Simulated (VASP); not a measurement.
# A VASP study of FeSi2 (Linzhiite) (PBEsol + U): structure first, properties next

Aim: relax FeSi2 (Linzhiite), then compute properties on the relaxed cell. The steps: first try, full relaxation (PBEsol + U), second relaxation, density, ELF and potential (PBEsol + U), bands along the symmetry lines (PBEsol + U), total and projected DOS (PBEsol + U), zone-centre phonons (PBEsol + U) and band structure (PBEsol + U), changed input. The start is a cell from a database of measured crystal structures.

Program: VASP 6.6.1. Level of theory: PBEsol, DFT+U (Fe d 3 eV), spin-polarised from a ferromagnetic start (one magnetic atom a cell); plane waves and PAW (Fe, Si), in the first sound run; inputs show where later runs differ. Results are calculated unless marked as measured.

Report form: the programs' logs are mostly left out.

## Step 1: The starting structure

The structure is tetragonal, space group P4/mmm (No. 123). The conventional cell has a = 2.684 Å, b = 2.684 Å, c = 5.128 Å, α = 90.00°, β = 90.00°, γ = 90.00°. Nearest to Fe lie 8 Si at 2.35 Å. Nearest to Si lie 4 Fe at 2.35 Å and 1 Si at 2.36 Å. Farther neighbours are not listed.

## Step 2: First try

This run is made with a changed input; what comes of it follows.

The input, INCAR:

```
SYSTEM = FeSi2
PREC = Accurate
ENCUT = 400
EDIFF = 1E-06
NELM = 4
ISMEAR = 0
SIGMA = 0.05
LREAL = .FALSE.
ALGO = Normal
GGA = PS
NBANDS = 15
ISPIN = 2
MAGMOM = 3 0 0
LDAU = .TRUE.
LDAUTYPE = 2
LDAUL = 2 -1
LDAUU = 3 0
LDAUJ = 0 0
LDAUPRINT = 1
LASPH = .TRUE.
LMAXMIX = 4
LORBIT = 11
LWAVE = .FALSE.
LCHARG = .FALSE.
KPAR = 2
IBRION = 2
NSW = 30
ISIF = 3
EDIFFG = -0.01
```

The input, POSCAR:

```
FeSi2
1.0
    2.6840000000      0.0000000000      0.0000000000
    0.0000000000      2.6840000000      0.0000000000
    0.0000000000      0.0000000000      5.1280000000
Fe Si
1 2
Direct
    0.0000000000      0.0000000000      0.0000000000
    0.5000000000      0.5000000000      0.2700000000
    0.5000000000      0.5000000000      0.7300000000
```

The input, KPOINTS:

```
Automatic mesh
0
Gamma
8 8 5
0 0 0
```

The projector-augmented-wave data sets are Fe and Si (PBE family, release 64).

Run with:

```
$ mpirun -np 2 vasp_std
```

Run time: 9 s. Hardware: 2 MPI ranks of AMD EPYC 7R43, shared host.

The run ended with an error.

VASP's message: “Orbital orthonormalization failed in the inversion of matrix LAPACK: Routine ZPOTRF failed! kpoint: 1 spin: 1”. No number of this run is used.

Settings moved from the usual: NELM = 4 and NSW = 30.

## Step 3: Full relaxation (PBEsol + U)

Properties are meant for the cell that this level of theory prefers, so cell and atoms are relaxed first (ISIF = 3) until forces and stress are small; EDIFFG sets the threshold.

INCAR: that of step 2 with these lines changed.

```diff
@@ -4,3 +4,3 @@
 EDIFF = 1E-06
-NELM = 4
+NELM = 100
 ISMEAR = 0
@@ -26,3 +26,3 @@
 IBRION = 2
-NSW = 30
+NSW = 60
 ISIF = 3
```

POSCAR is that of step 2.

KPOINTS is that of step 2.

Run with:

```
$ mpirun -np 2 vasp_std
```

Wall time 99 s (2 MPI ranks); peak memory 0.25 GiB; 3.3 min of CPU time.

The cell holds one magnetic atom, so no antiferromagnetic order fits into it. The k-mesh is coarse for a metal. A U on the itinerant d states of such a compound is hard to justify; it moves the bands at the Fermi level. The PAW data sets were made with PBE, which is usual practice but a small mismatch for other functionals. The run keeps the 16 symmetry operations of its start, so it cannot find a distortion of lower symmetry.

The steps of the relaxation:

```tsv
step	energy less that of the first step (eV)	largest force (eV/Å)	pressure (GPa)	volume (Å³)
1	0.0000	0.0148	-4.90	36.94
2	0.0082	0.2596	6.75	34.96
3	-0.0141	0.1021	-0.07	36.05
4	-0.0141	0.1046	-0.02	36.03
5	-0.0146	0.0254	0.16	35.99
6	-0.0146	0.0082	0.08	35.99
7	-0.0146	0.0018	-0.06	36.02
```

```tsv
conventional cell, symmetrised	before	after	change
a (Å)	2.684	2.659	-0.9 %
b (Å)	2.684	2.659	-0.9 %
c (Å)	5.128	5.095	-0.6 %
volume (Å³/atom)	12.31	12.01	-2.5 %
```

The relaxed structure:

```
Fe Si
1.0
     2.65876    0.00000    0.00000
     0.00000    2.65876    0.00000
     0.00000    0.00000    5.09513
Fe Si
1 2
Cartesian
  0.0000 0.0000 0.0000
  1.3294 1.3294 1.3790
  1.3294 1.3294 3.7161
```

This step gave:

```
electrons                                         : 16
bands                                             : 15
irreducible k-points                              : 45
symmetry operations                               : 16
free energy (TOTEN)                               : -18.85 eV
energy at zero smearing                           : -18.85 eV
Fermi energy                                      : 10.17 eV
pressure                                          : -0.06347 GPa
moment of the cell, from the last line of the log : -0.1996 μB
metallic                                          : yes
SCF cycles over all ionic steps                   : 60
```

Spin moment in the PAW sphere by atom:

```tsv
atom	spin moment in the PAW sphere (μB)
Fe1	-0.222
Si2	0.008
Si3	0.008
```

It ends with a largest force of 0.002 eV/Å and a pressure of -0.06 GPa. The volume lies -2.5 % from that of the database's start, which holds the thermal and zero-point expansion of its experiment.

## Step 4: Second relaxation

The basis stayed that of the start cell while the cell moved. A rerun from the cell reached resets it; the error of the finite cutoff stays.

INCAR is that of step 3.

The input, POSCAR:

```
FeSi2
1.0
    2.6587619130      0.0000000000      0.0000000000
    0.0000000000      2.6587619130      0.0000000000
    0.0000000000      0.0000000000      5.0951332702
Fe Si
1 2
Direct
    0.0000000000      0.0000000000      0.0000000000
    0.5000000000      0.5000000000      0.2706572249
    0.5000000000      0.5000000000      0.7293427751
```

KPOINTS is that of step 3.

Run with:

```
$ mpirun -np 2 vasp_std
```

Wall time 48 s (2 MPI ranks); peak memory 0.24 GiB; 94 s of CPU time.

Little changed from the start: no atom moved by 0.005 Å and no cell edge by 0.1 %.

This step gave:

```
pressure                                          : 0.02598 GPa
moment of the cell, from the last line of the log : 0.1996 μB
SCF cycles over all ionic steps                   : 27
```

Spin moment in the PAW sphere by atom:

```tsv
atom	spin moment in the PAW sphere (μB)
Fe1	0.221
Si2	-0.008
Si3	-0.008
```

It ends with a largest force of 0.002 eV/Å and a pressure of 0.03 GPa. The volume moved by only 0.06 %, so the volume is settled.

## Step 5: Density, ELF and potential (PBEsol + U)

The relaxed cell gets a fresh self-consistent run, on a basis set for its own volume, to fix the density and to check the remaining stress.

INCAR: that of step 4 with these lines changed.

```diff
@@ -23,7 +23,5 @@
 LWAVE = .FALSE.
-LCHARG = .FALSE.
-KPAR = 2
-IBRION = 2
-NSW = 60
-ISIF = 3
-EDIFFG = -0.01
+LCHARG = .TRUE.
+ISIF = 2
+LELF = .TRUE.
+LVHAR = .TRUE.
```

The input, POSCAR:

```
FeSi2
1.0
    2.6583888386      0.0000000000      0.0000000000
    0.0000000000      2.6583888386      0.0000000000
    0.0000000000      0.0000000000      5.0936882666
Fe Si
1 2
Direct
    0.0000000000      0.0000000000      0.0000000000
    0.5000000000      0.5000000000      0.2706658671
    0.5000000000      0.5000000000      0.7293341329
```

KPOINTS is that of step 4.

Run with:

```
$ mpirun -np 2 vasp_std
```

The job ended after 39 s (2 MPI ranks; peak memory 0.21 GiB).

With spin, VASP writes an ELF for each channel.

This step gave:

```
SCF cycles : 17
bands      : 16
pressure   : -2.97e-4 GPa
```

Valence electrons inside each PAW sphere by angular momentum. Sphere charges, by row:

```tsv
atom	s (e)	p (e)	d (e)	tot (e)
Fe1	0.475	0.728	6.847	8.05
Si2	0.732	0.902	0	1.634
Si3	0.732	0.902	0	1.634
```

Spin density in the ac plane at fractional y = 0.500, with atoms of Si within 0.2 Å of it.

Values in units of 1e-3 e/Å³, 24 rows by 14 columns, each cell a mean:
```
-1.1 -1.5 -2.4 -3.2 -3.5 -3.2 -2.9 -2.7 -2.9 -3.2 -3.5 -3.2 -2.4 -1.5
-2.1 -2.5 -3.2 -3.9 -4.1 -3.8 -3.3 -3.1 -3.3 -3.8 -4.1 -3.9 -3.2 -2.5
-3.4 -3.6 -4.2 -4.7 -4.8 -4.3 -3.5 -3.1 -3.5 -4.3 -4.8 -4.7 -4.2 -3.6
-4.2 -4.4 -4.9 -5.3 -5.1 -4.2 -2.9 -2.2 -2.9 -4.2 -5.1 -5.3 -4.9 -4.4
-4.2 -4.3 -4.7 -5.0 -4.7 -3.3 -1.4 -0.5 -1.4 -3.3 -4.7 -5.0 -4.7 -4.3
-3.1 -3.2 -3.5 -3.6 -3.2 -1.8 -0.1  0.7 -0.1 -1.8 -3.2 -3.6 -3.5 -3.2
-1.4 -1.4 -1.5 -1.5 -1.0 -0.2  0.5  0.6  0.5 -0.2 -1.0 -1.5 -1.5 -1.4
 0.5  0.5  0.5  0.5  0.6  0.5 -0.1 -0.5 -0.1  0.5  0.6  0.5  0.5  0.5
 1.9  1.9  1.9  1.7  1.3  0.3 -1.1 -1.8 -1.1  0.3  1.3  1.7  1.9  1.9
 2.8  2.8  2.6  2.1  1.2 -0.3 -1.9 -2.6 -1.9 -0.3  1.2  2.1  2.6  2.8
 3.2  3.2  2.9  2.2  1.0 -0.6 -2.2 -2.8 -2.2 -0.6  1.0  2.2  2.9  3.2
 3.4  3.3  2.9  2.2  0.9 -0.7 -2.2 -2.8 -2.2 -0.7  0.9  2.2  2.9  3.3
 3.3  3.2  2.9  2.2  1.0 -0.6 -2.2 -2.8 -2.2 -0.6  1.0  2.2  2.9  3.2
 2.9  2.8  2.7  2.2  1.2 -0.3 -1.9 -2.6 -1.9 -0.3  1.2  2.2  2.7  2.8
 2.0  2.0  2.0  1.8  1.3  0.2 -1.2 -1.9 -1.2  0.2  1.3  1.8  2.0  2.0
 0.6  0.6  0.6  0.6  0.7  0.6 -0.1 -0.6 -0.1  0.6  0.7  0.6  0.6  0.6
-1.3 -1.3 -1.4 -1.3 -0.9 -0.1  0.5  0.6  0.5 -0.1 -0.9 -1.3 -1.4 -1.3
-3.0 -3.1 -3.4 -3.5 -3.0 -1.6  0.0  0.7  0.0 -1.6 -3.0 -3.5 -3.4 -3.1
-4.1 -4.3 -4.6 -4.9 -4.6 -3.2 -1.3 -0.4 -1.3 -3.2 -4.6 -4.9 -4.6 -4.3
-4.2 -4.4 -4.9 -5.3 -5.1 -4.2 -2.8 -2.1 -2.8 -4.2 -5.1 -5.3 -4.9 -4.4
-3.4 -3.7 -4.3 -4.8 -4.8 -4.3 -3.5 -3.1 -3.5 -4.3 -4.8 -4.8 -4.3 -3.7
-2.2 -2.6 -3.3 -4.0 -4.1 -3.8 -3.3 -3.1 -3.3 -3.8 -4.1 -4.0 -3.3 -2.6
-1.2 -1.6 -2.5 -3.3 -3.5 -3.3 -2.9 -2.7 -2.9 -3.3 -3.5 -3.3 -2.5 -1.6
-0.7 -1.1 -2.1 -2.9 -3.2 -3.0 -2.7 -2.6 -2.7 -3.0 -3.2 -2.9 -2.1 -1.1
```
Columns run along a (2.7 Å), rows up along c (5.1 Å). Atoms in or near the plane, at fractional coordinates: Si at (0.50, 0.27), Si at (0.50, 0.73).

Valence density in the ac plane at fractional y = 0.500, with atoms of Si within 0.2 Å of it. It is the smooth field of the valence electrons, not physical close to the nuclei.

Values in e/Å³, 24 rows by 14 columns, each cell a mean:
```
 0.33  0.33  0.33  0.33  0.33  0.33  0.32  0.32  0.32  0.33  0.33  0.33  0.33  0.33
 0.34  0.34  0.35  0.37  0.37  0.37  0.37  0.36  0.37  0.37  0.37  0.37  0.35  0.34
 0.35  0.36  0.38  0.41  0.42  0.41  0.39  0.38  0.39  0.41  0.42  0.41  0.38  0.36
 0.36  0.38  0.41  0.44  0.45  0.39  0.32  0.28  0.32  0.39  0.45  0.44  0.41  0.38
 0.36  0.38  0.42  0.45  0.42  0.30  0.14  0.07  0.14  0.30  0.42  0.45  0.42  0.38
 0.35  0.36  0.40  0.42  0.36  0.18 -0.02 -0.12 -0.02  0.18  0.36  0.42  0.40  0.36
 0.31  0.32  0.36  0.38  0.32  0.16 -0.03 -0.12 -0.03  0.16  0.32  0.38  0.36  0.32
 0.26  0.28  0.31  0.35  0.34  0.26  0.15  0.10  0.15  0.26  0.34  0.35  0.31  0.28
 0.21  0.23  0.27  0.33  0.38  0.40  0.40  0.39  0.40  0.40  0.38  0.33  0.27  0.23
 0.17  0.19  0.23  0.30  0.39  0.48  0.54  0.56  0.54  0.48  0.39  0.30  0.23  0.19
 0.15  0.16  0.21  0.28  0.38  0.49  0.57  0.60  0.57  0.49  0.38  0.28  0.21  0.16
 0.14  0.15  0.20  0.27  0.37  0.48  0.57  0.60  0.57  0.48  0.37  0.27  0.20  0.15
 0.15  0.16  0.21  0.28  0.38  0.49  0.57  0.60  0.57  0.49  0.38  0.28  0.21  0.16
 0.17  0.18  0.23  0.30  0.39  0.48  0.55  0.57  0.55  0.48  0.39  0.30  0.23  0.18
 0.21  0.22  0.27  0.33  0.38  0.41  0.41  0.41  0.41  0.41  0.38  0.33  0.27  0.22
 0.26  0.27  0.31  0.35  0.34  0.27  0.17  0.12  0.17  0.27  0.34  0.35  0.31  0.27
 0.31  0.32  0.36  0.38  0.32  0.16 -0.03 -0.11 -0.03  0.16  0.32  0.38  0.36  0.32
 0.34  0.36  0.40  0.42  0.35  0.18 -0.03 -0.13 -0.03  0.18  0.35  0.42  0.40  0.36
 0.36  0.38  0.42  0.45  0.41  0.29  0.13  0.05  0.13  0.29  0.41  0.45  0.42  0.38
 0.36  0.38  0.41  0.44  0.44  0.39  0.30  0.26  0.30  0.39  0.44  0.44  0.41  0.38
 0.35  0.36  0.39  0.41  0.43  0.41  0.39  0.37  0.39  0.41  0.43  0.41  0.39  0.36
 0.34  0.34  0.36  0.37  0.38  0.38  0.37  0.37  0.37  0.38  0.38  0.37  0.36  0.34
 0.33  0.33  0.33  0.34  0.33  0.33  0.33  0.32  0.33  0.33  0.33  0.34  0.33  0.33
 0.32  0.32  0.32  0.32  0.32  0.31  0.30  0.30  0.30  0.31  0.32  0.32  0.32  0.32
```
Columns run along a (2.7 Å), rows up along c (5.1 Å). Atoms in or near the plane, at fractional coordinates: Si at (0.50, 0.27), Si at (0.50, 0.73).

Electrostatic potential energy in the ac plane at fractional y = 0.500, with atoms of Si within 0.2 Å of it. With pseudopotentials it is smooth inside the atoms' cores, unlike the true potential.

Values in eV, 24 rows by 14 columns, each cell a mean:
```
  -1   -1   -1   -1   -2   -3   -4   -4   -4   -3   -2   -1   -1   -1
  -1   -1   -1   -3   -5   -7   -8   -9   -8   -7   -5   -3   -1   -1
  -1   -1   -3   -6  -10  -17  -25  -28  -25  -17  -10   -6   -3   -1
  -1   -2   -5   -9  -22  -41  -55  -61  -55  -41  -22   -9   -5   -2
  -1   -3   -7  -16  -40  -66  -85  -89  -85  -66  -40  -16   -7   -3
  -2   -4   -8  -23  -52  -81  -99 -100  -99  -81  -52  -23   -8   -4
  -2   -5   -8  -23  -53  -82 -100 -100 -100  -82  -53  -23   -8   -5
  -2   -4   -7  -17  -42  -68  -86  -90  -86  -68  -42  -17   -7   -4
  -1   -2   -5  -10  -23  -42  -57  -63  -57  -42  -23  -10   -5   -2
   0   -1   -3   -6  -10  -18  -26  -29  -26  -18  -10   -6   -3   -1
   0    0   -1   -2   -5   -7   -9   -9   -9   -7   -5   -2   -1    0
   0    0    0   -1   -2   -4   -6   -6   -6   -4   -2   -1    0    0
   0    0    0   -2   -5   -6   -8   -8   -8   -6   -5   -2    0    0
   0    0   -2   -5   -9  -16  -23  -26  -23  -16   -9   -5   -2    0
  -1   -2   -5   -9  -22  -40  -55  -60  -55  -40  -22   -9   -5   -2
  -2   -4   -7  -17  -40  -66  -85  -89  -85  -66  -40  -17   -7   -4
  -2   -5   -8  -23  -53  -82 -100 -100 -100  -82  -53  -23   -8   -5
  -2   -4   -8  -23  -53  -82  -99 -100  -99  -82  -53  -23   -8   -4
  -2   -3   -7  -17  -41  -68  -86  -91  -86  -68  -41  -17   -7   -3
  -1   -2   -5  -10  -23  -43  -58  -63  -58  -43  -23  -10   -5   -2
  -1   -1   -3   -6  -10  -18  -27  -30  -27  -18  -10   -6   -3   -1
  -1   -1   -2   -3   -5   -7   -9  -10   -9   -7   -5   -3   -2   -1
  -1   -1   -1   -1   -2   -3   -4   -4   -4   -3   -2   -1   -1   -1
  -1   -1   -1   -1   -1   -1   -2   -2   -2   -1   -1   -1   -1   -1
```
Columns run along a (2.7 Å; values clipped at the 3rd and 97th percentile), rows up along c (5.1 Å). Atoms in or near the plane, at fractional coordinates: Si at (0.50, 0.27), Si at (0.50, 0.73).

In this run the pressure is 0.00 GPa, small enough to go on.

## Step 6: Bands along the symmetry lines (PBEsol + U)

This step: PBEsol, DFT+U (Fe d 3 eV), spin-polarised from a ferromagnetic start; plane waves and PAW (Fe, Si) (VASP 6.6.1).

The mesh alone shows little of the dispersion and can miss band extrema, so KPOINTS_OPT adds a path through the symmetry points after the self-consistent cycle.

INCAR: that of step 5 with these lines changed.

```diff
@@ -10,5 +10,5 @@
 GGA = PS
-NBANDS = 15
+NBANDS = 22
 ISPIN = 2
-MAGMOM = 3 0 0
+MAGMOM = 0.222 -0.008 -0.008
 LDAU = .TRUE.
@@ -23,5 +23,3 @@
 LWAVE = .FALSE.
-LCHARG = .TRUE.
-ISIF = 2
-LELF = .TRUE.
-LVHAR = .TRUE.
+LCHARG = .FALSE.
+KPAR = 2
```

POSCAR is that of step 5.

KPOINTS is that of step 5.

The input, KPOINTS_OPT:

```
Line mode
16
Line-mode
Reciprocal
  0.00000000   0.00000000   0.00000000 GAMMA
  0.00000000   0.50000000   0.00000000 X

  0.00000000   0.50000000   0.00000000 X
  0.50000000   0.50000000   0.00000000 M

  0.50000000   0.50000000   0.00000000 M
  0.00000000   0.00000000   0.00000000 GAMMA

  0.00000000   0.00000000   0.00000000 GAMMA
  0.00000000   0.00000000   0.50000000 Z

  0.00000000   0.00000000   0.50000000 Z
  0.00000000   0.50000000   0.50000000 R

  0.00000000   0.50000000   0.50000000 R
  0.50000000   0.50000000   0.50000000 A

  0.50000000   0.50000000   0.50000000 A
  0.00000000   0.00000000   0.50000000 Z

  0.00000000   0.50000000   0.00000000 X
  0.00000000   0.50000000   0.50000000 R

  0.50000000   0.50000000   0.00000000 M
  0.50000000   0.50000000   0.50000000 A
```

Run with:

```
$ mpirun -np 2 vasp_std
```

The job ended after 89 s (2 MPI ranks; peak memory 0.31 GiB; 2.9 min of CPU time).

Numbers from this step:

```
SCF cycles                                        : 15
bands                                             : 22
Fermi energy                                      : 10.18 eV
pressure                                          : -0.03781 GPa
moment of the cell, from the last line of the log : 0.1997 μB
```

Spin up. Electronic bands along the path, in eV, zero at the Fermi level; # counts the bands kept:

```tsv
point	#5	#6	#7	#8	#9	#10	#11	#12
Γ	-1.92	-1.91	-1.91	-1.26	4.81	4.81	6.60	7.22
0.53 of the way	-2.87	-2.29	-2.14	-1.69	0.15	3.50	5.25	6.49
X	-3.83	-3.41	-2.70	-1.51	-0.05	1.31	2.35	8.05
0.47 of the way	-4.45	-2.50	-1.94	-0.23	-0.09	1.35	2.61	3.20
M	-4.44	-3.28	-2.47	0.14	0.75	2.58	3.04	3.04
0.47 of the way	-3.75	-3.30	-1.96	-0.93	0.01	1.82	4.25	4.57
Γ	-1.92	-1.91	-1.91	-1.26	4.81	4.81	6.60	7.22
0.53 of the way	-2.05	-1.93	-1.93	-1.26	3.89	5.26	5.26	6.70
Z	-2.35	-1.95	-1.95	-1.26	2.45	6.00	6.00	6.43
0.47 of the way	-3.71	-1.98	-1.77	-1.76	1.71	2.25	2.52	7.49
R	-3.46	-2.71	-2.70	-1.52	0.55	2.41	4.89	4.95
0.53 of the way	-3.20	-3.16	-2.02	-1.62	0.43	2.53	4.19	4.82
A	-3.24	-3.24	-2.04	0.14	0.20	0.20	1.16	2.72
0.47 of the way	-3.45	-3.12	-2.19	-0.40	1.35	1.41	3.23	3.52
Z	-2.35	-1.95	-1.95	-1.26	2.45	6.00	6.00	6.43
jump to X	-3.83	-3.41	-2.70	-1.51	-0.05	1.31	2.35	8.05
0.47 of the way	-3.96	-2.87	-2.70	-1.51	0.31	1.65	3.13	6.60
R	-3.46	-2.71	-2.70	-1.52	0.55	2.41	4.89	4.95
jump to M	-4.44	-3.28	-2.47	0.14	0.75	2.58	3.04	3.04
0.53 of the way	-3.73	-3.73	-2.26	0.14	1.03	1.03	1.73	1.87
A	-3.24	-3.24	-2.04	0.14	0.20	0.20	1.16	2.72
```

Of the projections kept (Fe, Si), the largest for each band there; the rest of the weight can lie on other orbitals:

```tsv
point	#5	#6	#7	#8	#9	#10	#11	#12
Γ	Fe 0.94	Fe 0.96	Fe 0.96	Fe 1.00	Si 0.78	Si 0.78	Si 0.84	Fe 1.00
X	Si 0.66	Fe 0.99	Fe 0.96	Fe 1.00	Fe 0.98	Fe 0.71	Fe 1.00	Si 0.97
M	Si 0.66	Si 0.79	Fe 1.00	Fe 1.00	Si 1.00	Fe 1.00	Fe 0.97	Fe 0.97
Γ	Fe 0.94	Fe 0.96	Fe 0.96	Fe 1.00	Si 0.78	Si 0.78	Si 0.84	Fe 1.00
Z	Si 0.69	Fe 0.95	Fe 0.95	Fe 1.00	Fe 0.70	Si 0.68	Si 0.68	-
R	Fe 0.71	Fe 0.98	Fe 0.97	Fe 1.00	Fe 0.96	Si 0.85	Fe 0.60	Fe 0.85
```

Spin down. Electronic bands along the path, in eV, zero at the Fermi level; # counts the bands kept:

```tsv
point	#5	#6	#7	#8	#9	#10	#11	#12
Γ	-1.72	-1.72	-1.61	-1.11	4.80	4.80	6.59	7.35
0.53 of the way	-2.76	-2.01	-1.91	-1.49	0.53	3.57	5.34	6.49
X	-3.84	-3.01	-2.59	-1.30	0.41	1.46	2.70	8.02
0.47 of the way	-4.39	-2.10	-1.91	-0.11	0.43	1.48	2.88	3.24
M	-4.44	-3.26	-2.23	0.72	0.99	2.79	3.07	3.07
0.47 of the way	-3.54	-3.25	-1.69	-0.78	0.45	1.98	4.33	4.57
Γ	-1.72	-1.72	-1.61	-1.11	4.80	4.80	6.59	7.35
0.53 of the way	-1.84	-1.75	-1.75	-1.11	4.00	5.25	5.25	6.72
Z	-2.36	-1.77	-1.77	-1.11	2.66	5.97	5.97	6.43
0.47 of the way	-3.30	-1.86	-1.77	-1.57	1.99	2.35	2.68	7.51
R	-3.36	-2.58	-2.29	-1.31	1.18	2.40	4.96	4.98
0.53 of the way	-3.15	-3.06	-1.61	-1.47	1.12	2.56	4.22	4.85
A	-3.26	-3.26	-1.74	0.32	0.32	0.99	1.17	2.80
0.47 of the way	-3.09	-3.00	-1.91	-0.38	1.46	1.82	3.36	3.58
Z	-2.36	-1.77	-1.77	-1.11	2.66	5.97	5.97	6.43
jump to X	-3.84	-3.01	-2.59	-1.30	0.41	1.46	2.70	8.02
0.47 of the way	-3.91	-2.59	-2.49	-1.31	0.86	1.75	3.33	6.62
R	-3.36	-2.58	-2.29	-1.31	1.18	2.40	4.96	4.98
jump to M	-4.44	-3.26	-2.23	0.72	0.99	2.79	3.07	3.07
0.53 of the way	-3.73	-3.73	-1.99	0.99	1.13	1.13	1.80	1.88
A	-3.26	-3.26	-1.74	0.32	0.32	0.99	1.17	2.80
```

Of the projections kept (Fe, Si), the largest for each band there; the rest of the weight can lie on other orbitals:

```tsv
point	#5	#6	#7	#8	#9	#10	#11	#12
Γ	Fe 0.95	Fe 0.95	Fe 0.94	Fe 1.00	Si 0.78	Si 0.78	Si 0.85	Fe 1.00
X	Si 0.66	Fe 0.99	Fe 0.96	Fe 1.00	Fe 0.98	Fe 0.72	Fe 1.00	Si 0.96
M	Si 0.66	Si 0.79	Fe 1.00	Si 1.00	Fe 1.00	Fe 1.00	Fe 0.97	Fe 0.97
Γ	Fe 0.95	Fe 0.95	Fe 0.94	Fe 1.00	Si 0.78	Si 0.78	Si 0.85	Fe 1.00
Z	Si 0.70	Fe 0.95	Fe 0.95	Fe 1.00	Fe 0.72	Si 0.68	Si 0.68	-
R	Fe 0.70	Fe 0.96	Fe 0.98	Fe 1.00	Fe 0.96	Si 0.86	Fe 0.85	Fe 0.61
```

There is no gap at this level.

Spin up: of the bands kept, 2 cross the Fermi level on this path. Spin down: of the bands kept, 1 crosses the Fermi level on this path.

(Continued in part 2 of 2.)

[Lines on the potential files, build, host, timing and source positions are cut from VASP's logs without a mark.]

[Logs are printed without paths, hosts, clocks, repeated set-up lines and the standing remarks that a program may print on its own settings, such as how far it seeks lower states.]

[Hosts, paths, dates, database ids (printed as entryN), source tags and the programs' standing remarks are cut or masked in the printed files.]

[A measured line is paired with the nearest computed mode of its activity, which favours agreement.]

[In band tables of VASP the shares of atoms and orbitals are scaled to a sum of 1 inside the atoms' spheres.]
